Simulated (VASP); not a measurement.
# Mn3CuS (Pm-3m) in VASP: single point with PBE

Aim: the single point of Mn3CuS with PBE.

Everything below comes from runs of VASP 6.6.1. Logs are shortened: lines on timing, memory, paths and dates and some standing lists are left out, and cuts for length are marked.

### Step 1. The cell of the first run

Symmetry: Pm-3m, No. 221, cubic system. Conventional cell: a = 4.040 Å, b = 4.040 Å, c = 4.040 Å, α = 90.00°, β = 90.00°, γ = 90.00°. Mn (site symmetry 4/mmm) has 2 Cu at 2.02 Å as nearest neighbours. Cu (site symmetry m-3m) is surrounded by 6 Mn at 2.02 Å. S (site symmetry m-3m) is surrounded by 12 Mn at 2.86 Å.

The cell was built by a generator and needn't be a form met in nature.

### Step 2. Single point, PBE, collinear spin, typed start (species swapped into the KAgF3 type (Pm-3m, No. 221))

The input, INCAR:

```
PREC = Accurate ; ENCUT = 520
EDIFF = 1E-7 ; ISMEAR = 0
SIGMA = 0.1 ; LREAL = False
LASPH = True ; NELM = 150
ALGO = Normal ; ISIF = 2
LWAVE = False ; LCHARG = False
ISPIN = 2 ; MAGMOM = -4 4 -4 1 0
LORBIT = 11 ; LMAXMIX = 4
GGA = PE ; NBANDS = 40
```

The input, KPOINTS:

```
regular mesh
0
Gamma
  4 4 4
```

The input, POSCAR:

```
Mn3CuS
1.0
    4.0404419500      0.0000000000      0.0000000000
    0.0000000000      4.0404419500      0.0000000000
    0.0000000000      0.0000000000      4.0404419500
Mn Cu S
3 1 1
Direct
    0.0000000000      0.0000000000      0.5000000000
    0.5000000000      0.0000000000      0.0000000000
    0.0000000000      0.5000000000      0.0000000000
    0.0000000000      0.0000000000      0.0000000000
    0.5000000000      0.5000000000      0.5000000000
```

Potentials or basis: VASP PAW PBE potentials, release 64 (Mn_pv, Cu, S).

On the command line:

```sh
> cat potpaw_PBE.64/Mn_pv/POTCAR potpaw_PBE.64/Cu/POTCAR potpaw_PBE.64/S/POTCAR > POTCAR
> mpirun -np 1 vasp_std > vasp.out
```

OUTCAR:

```text
PREC = Accurate
   ENCUT = 520
   EDIFF = 1E-7
   ISMEAR = 0
   LREAL = False
   LASPH = True
   NELM = 150
   ISIF = 2
   ISPIN = 2
   LORBIT = 11
   GGA = PE

 ion  position               nearest neighbor table
   1  0.000  0.000  0.500-   4 2.02   4 2.02   2 2.86   5 2.86   2 2.86   3 2.86   3 2.86   3 2.86
                             5 2.86   3 2.86   2 2.86   5 2.86   2 2.86   5 2.86
   2  0.500  0.000  0.000-   4 2.02   4 2.02   1 2.86   5 2.86   1 2.86   5 2.86   3 2.86   5 2.86
                             5 2.86   1 2.86   3 2.86   3 2.86   1 2.86   3 2.86
   3  0.000  0.500  0.000-   4 2.02   4 2.02   1 2.86   5 2.86   1 2.86   5 2.86   1 2.86   2 2.86
                             2 2.86   1 2.86   2 2.86   5 2.86   5 2.86   2 2.86
   4  0.000  0.000  0.000-   1 2.02   2 2.02   3 2.02   1 2.02   3 2.02   2 2.02
   5  0.500  0.500  0.500-   1 2.86   2 2.86   3 2.86   2 2.86   3 2.86   1 2.86   2 2.86   2 2.86
                             1 2.86   3 2.86   3 2.86   1 2.86

  LATTYP: Found a simple cubic cell.
 ALAT       =     4.0404419500

  Lattice vectors:

 A1 = (   4.0404419500,   0.0000000000,   0.0000000000)
 A2 = (   0.0000000000,   4.0404419500,   0.0000000000)
 A3 = (   0.0000000000,   0.0000000000,   4.0404419500)

Analysis of symmetry for initial positions (statically):
=====================================================================
 Subroutine PRICEL returns:
 Original cell was already a primitive cell.

 Routine SETGRP: Setting up the symmetry group for a
 simple cubic supercell.

 Subroutine GETGRP returns: Found 48 space group operations
 (whereof 48 operations were pure point group operations)
 out of a pool of 48 trial point group operations.

The static configuration has the point symmetry O_h .

Analysis of symmetry for dynamics (positions and initial velocities):
=====================================================================
 Subroutine PRICEL returns:
 Original cell was already a primitive cell.

 Routine SETGRP: Setting up the symmetry group for a
 simple cubic supercell.

 Subroutine GETGRP returns: Found 48 space group operations
 (whereof 48 operations were pure point group operations)
 out of a pool of 48 trial point group operations.

The dynamic configuration has the point symmetry O_h .

Analysis of structural, dynamic, and magnetic symmetry:
=====================================================================
 Subroutine PRICEL returns:
 Original cell was already a primitive cell.

 Routine SETGRP: Setting up the symmetry group for a
 simple cubic supercell.

 Subroutine GETGRP returns: Found 16 space group operations
 (whereof 16 operations were pure point group operations)
 out of a pool of 48 trial point group operations.

The overall configuration has the point symmetry D_4h.

 Subroutine INISYM returns: Found 16 space group operations
 (whereof 16 operations are pure point group operations),
 and found     1 'primitive' translations

----------------------------------------------------------------------------------------

                                     Primitive cell

  volume of cell :      65.9609

  direct lattice vectors                    reciprocal lattice vectors
     4.040441950  0.000000000  0.000000000     0.247497678  0.000000000  0.000000000
     0.000000000  4.040441950  0.000000000     0.000000000  0.247497678  0.000000000
     0.000000000  0.000000000  4.040441950     0.000000000  0.000000000  0.247497678

  length of vectors
     4.040441950  4.040441950  4.040441950     0.247497678  0.247497678  0.247497678

  position of ions in fractional coordinates (direct lattice)
     0.000000000  0.000000000  0.500000000
     0.500000000  0.000000000  0.000000000
     0.000000000  0.500000000  0.000000000
     0.000000000  0.000000000  0.000000000
     0.500000000  0.500000000  0.500000000

  ion indices of the primitive-cell ions
   primitive index   ion index
                 1           1
                 2           2
                 3           3
                 4           4
                 5           5

----------------------------------------------------------------------------------------

 KPOINTS: regular mesh

Automatic generation of k-mesh.
 Grid dimensions read from file:
 generate k-points for:    4    4    4

 Generating k-lattice:

  Cartesian coordinates                     Fractional coordinates (reciprocal lattice)
     0.061874419  0.000000000  0.000000000     0.250000000  0.000000000  0.000000000
     0.000000000  0.061874419  0.000000000     0.000000000  0.250000000  0.000000000
     0.000000000  0.000000000  0.061874419     0.000000000  0.000000000  0.250000000

  Length of vectors
     0.061874419  0.061874419  0.061874419

  Shift w.r.t. Gamma in fractional coordinates (k-lattice)
     0.000000000  0.000000000  0.000000000

 Subroutine IBZKPT returns following result:
 ===========================================

 Found     18 irreducible k-points:

 Following reciprocal coordinates:
            Coordinates               Weight
  0.000000  0.000000  0.000000      1.000000
  0.250000  0.000000  0.000000      2.000000
  0.000000  0.250000  0.000000      4.000000
  0.500000  0.000000  0.000000      1.000000
  0.000000  0.500000  0.000000      2.000000
  0.250000  0.250000  0.000000      8.000000
[... 10 lines left out ...]
  0.250000  0.500000  0.500000      2.000000
  0.500000  0.500000  0.500000      1.000000
   k-points           NKPTS =     18   k-points in BZ     NKDIM =     18   number of bands    NBANDS=     40
   number of dos      NEDOS =    301   number of ions     NIONS =      5
   total plane-waves  NPLWV =  27000
   dimension x,y,z NGX =    30 NGY =   30 NGZ =   30
   dimension x,y,z NGXF=    60 NGYF=   60 NGZF=   60
   ions per type =               3   1   1
   NGX,Y,Z   is equivalent  to a cutoff of  12.34, 12.34, 12.34 a.u.
   NGXF,Y,Z  is equivalent  to a cutoff of  24.69, 24.69, 24.69 a.u.
 SYSTEM =  unknown system
   PREC   = accura    normal or accurate (medium, high low for compatibility)
   ISTART =      0    job   : 0-new  1-cont  2-samecut
   ICHARG =      2    charge: 1-file 2-atom 10-const
   ISPIN  =      2    spin polarized calculation?
   LNONCOLLINEAR =      F non collinear calculations
   LSORBIT =      F    spin-orbit coupling
   LASPH  =      T    aspherical Exc in radial PAW
   ENCUT  =  520.0 eV  38.22 Ry    6.18 a.u.   7.51  7.51  7.51*2*pi/ulx,y,z
   NELM   =    150;   NELMIN=  2; NELMDL= -5     # of ELM steps
   EDIFF  = 0.1E-06   stopping-criterion for ELM
   LREAL  =      F    real-space projection
   EDIFFG = 0.1E-05   stopping-criterion for IOM
   NSW    =      0    number of steps for IOM
   IBRION =     -1    ionic relax: 0-MD 1-quasi-New 2-CG
   NFREE  =      0    steps in history (QN), initial steepest desc. (CG)
   ISIF   =      2    stress and relaxation
   ISYM   =      2    0-nonsym 1-usesym 2-fastsym
   POTIM  = 0.5000    time-step for ionic-motion
   TEBEG  =    0.0;   TEEND  =   0.0 temperature during run
   PSTRESS=    0.0 pullay stress
   NELECT =      56.0000    total number of electrons
   NUPDOWN=      -1.0000    fix difference up-down
   EMIN   =  10.00;   EMAX   =-10.00  energy-range for DOS
   EFERMI =   0.00;   METHOD = LEGACY
   ISMEAR =     0;   SIGMA  =   0.10  broadening in eV -4-tet -1-fermi 0-gaus
   EFERMI_NEDOS =   21; number of points for ismear=-14 and -15
   IALGO  =     38    algorithm
   IMIX   =      4    mixing-type and parameters
     AMIX     =   0.40;   BMIX     =  1.00
     AMIX_MAG =   1.60;   BMIX_MAG =  1.00
  volume/ion in A,a.u.               =      13.19        89.03
  Fermi-wavevector in a.u.,A,eV,Ry     =   1.550156  2.929369 32.694561  2.402982
  Thomas-Fermi vector in A             =   2.654860
   LORBIT       =     11    0 simple, 1 ext, 2 COOP (PROOUT), +10 PAW based schemes
   GGA     = PE    functional components
   LHFCALC =     F    Hartree Fock is set to
   AEXX    =    0.0000 exact exchange contribution
   IVDW    =     0    specifies the selected vdW correction
   LEPSILON=     F    determine dielectric tensor
   LRPA    =     F    only Hartree local field effects (RPA)
 spin polarized calculation
 Gauss-broadening in eV      SIGMA  =   0.10
  energy-cutoff  :      520.00
  volume of cell :       65.96
 maximum number of plane-waves:      1800
   NGX = 15   NGY = 15   NGZ = 15

 number of electron      56.0000092 magnetization      -3.0446913

 Free energy of the ion-electron system (eV)
  ---------------------------------------------------
  ext. energy  EPLUGINS =         0.00000000
  ---------------------------------------------------
  free energy    TOTEN  =       -27.13383250 eV

  energy without entropy =      -27.11717515  energy(sigma->0) =      -27.12550383

 E-fermi :   9.0977     XC(G=0): -12.2527

 val. band max:        9.0545391760   @ k =   0.5000   0.5000   0.0000
 cond. band min:       9.1145313647   @ k =   0.2500   0.2500   0.0000
 fundamental gap:      0.0599921887
 Fermi energy:         9.0977209403

 spin component 1

 k-point     1 :       0.0000    0.0000    0.0000
  band No.  band energies     occupation
      1     -41.0089      1.00000
      2     -41.0089      1.00000
      3     -40.8862      1.00000
      4     -37.4869      1.00000
      5     -37.4869      1.00000
      6     -37.0824      1.00000
[... 32 lines left out ...]
     39      15.1249      0.00000
     40      19.2565      0.00000

 k-point     2 :       0.2500    0.0000    0.0000
  band No.  band energies     occupation
      1     -41.0090      1.00000
      2     -41.0090      1.00000
      3     -40.8994      1.00000
      4     -37.4872      1.00000
      5     -37.4872      1.00000
      6     -37.0840      1.00000
[... 677 lines left out ...]
     39      15.9955      0.00000
     40      15.9955      0.00000

 k-point    18 :       0.5000    0.5000    0.5000
  band No.  band energies     occupation
      1     -41.0108      1.00000
      2     -41.0108      1.00000
      3     -40.9139      1.00000
      4     -37.5715      1.00000
      5     -37.4537      1.00000
      6     -37.1109      1.00000
[... 32 lines left out ...]
     39      16.1411      0.00000
     40      16.5104      0.00000
 Fermi energy:         9.0977209403

 spin component 2

 k-point     1 :       0.0000    0.0000    0.0000
  band No.  band energies     occupation
      1     -40.6177      1.00000
      2     -40.5983      1.00000
      3     -40.5821      1.00000
      4     -40.5821      1.00000
      5     -40.4956      1.00000
      6     -40.4956      1.00000
[... 32 lines left out ...]
     39      14.6325      0.00000
     40      18.7541      0.00000

 k-point     2 :       0.2500    0.0000    0.0000
  band No.  band energies     occupation
      1     -40.6177      1.00000
      2     -40.5989      1.00000
      3     -40.5819      1.00000
      4     -40.5819      1.00000
      5     -40.4955      1.00000
      6     -40.4955      1.00000
[... 677 lines left out ...]
     39      15.8404      0.00000
     40      15.8404      0.00000

 k-point    18 :       0.5000    0.5000    0.5000
  band No.  band energies     occupation
      1     -40.6199      1.00000
      2     -40.6100      1.00000
      3     -40.6100      1.00000
      4     -40.5914      1.00000
      5     -40.5164      1.00000
      6     -40.4864      1.00000
[... 32 lines left out ...]
     39      16.2061      0.00000
     40      16.2061      0.00000

------------------------ aborting loop because EDIFF is reached ----------------------------------------

  FORCE on cell =-STRESS in cart. coord.  units (eV):
  Direction    XX          YY          ZZ          XY          YZ          ZX
  --------------------------------------------------------------------------------------
  -------------------------------------------------------------------------------------
  Total       20.2416836     19.9606255     19.9606255      0.0000000     -0.0000000      0.0000000
  in kB      491.6664790    484.8396347    484.8396347      0.0000000     -0.0000000      0.0000000
  external PRESSURE =     487.1152494 kB  Pullay stress =       0.0000000 kB

 VOLUME and BASIS-vectors are now :
 -----------------------------------------------------------------------------
  energy-cutoff  :      520.00
  volume of cell :       65.96
      direct lattice vectors                 reciprocal lattice vectors
     4.040441950  0.000000000  0.000000000     0.247497678  0.000000000  0.000000000
     0.000000000  4.040441950  0.000000000     0.000000000  0.247497678  0.000000000
     0.000000000  0.000000000  4.040441950     0.000000000  0.000000000  0.247497678

 POSITION                                       TOTAL-FORCE (eV/Angst)
 -----------------------------------------------------------------------------------
      0.00000      0.00000      2.02022         0.000000      0.000000      0.000000
      2.02022      0.00000      0.00000         0.000000      0.000000      0.000000
      0.00000      2.02022      0.00000         0.000000      0.000000      0.000000
      0.00000      0.00000      0.00000         0.000000      0.000000      0.000000
      2.02022      2.02022      2.02022         0.000000      0.000000      0.000000
 -----------------------------------------------------------------------------------
    total drift:                               -0.000000     -0.000000      0.000000

  FREE ENERGIE OF THE ION-ELECTRON SYSTEM (eV)
  ---------------------------------------------------
  free  energy   TOTEN  =       -27.1338325030 eV

  energy  without entropy=      -27.1171751482  energy(sigma->0) =      -27.12550383

 total charge

# of ion       s       p       d       tot
------------------------------------------
    1        0.344   6.288   5.206  11.838
    2        0.362   6.302   5.149  11.813
    3        0.344   6.288   5.206  11.838
    4        0.867   0.902   9.259  11.027
    5        1.384   2.185   0.000   3.570
--------------------------------------------------
tot          3.302  21.965  24.819  50.086

 magnetization (x)

# of ion       s       p       d       tot
------------------------------------------
    1       -0.031  -0.031  -3.135  -3.197
    2        0.076   0.073   3.319   3.469
    3       -0.031  -0.031  -3.135  -3.197
    4        0.012   0.038  -0.110  -0.060
    5       -0.004   0.028   0.000   0.023
--------------------------------------------------
tot          0.021   0.078  -3.060  -2.961
```

Run time: 96 s. Hardware: 1 thread of AMD EPYC 7R13 (Zen 3), shared host; peak memory 0.2 GiB.

Results:

```
Free energy                                           : -27.1338 eV
Pressure                                              : 48.7 GPa
Band gap on the k mesh                                : none (metal or under the smearing width)
Net moment                                            : -3.04 μB per cell
Site moments                                          : Mn -3.20, +3.47; Cu -0.06; S +0.02 μB
Valence electrons inside the program's atomic spheres : Mn 11.84, 11.81; Cu 11.03; S 3.57
```

Caveat: the k mesh is coarse (spacing up to 0.39 Å⁻¹), so the values aren't converged; the pressure on the cell as given is tens of GPa; semilocal functionals often make such compounds metallic where correlation or magnetic order opens a gap, which also shifts bond lengths.
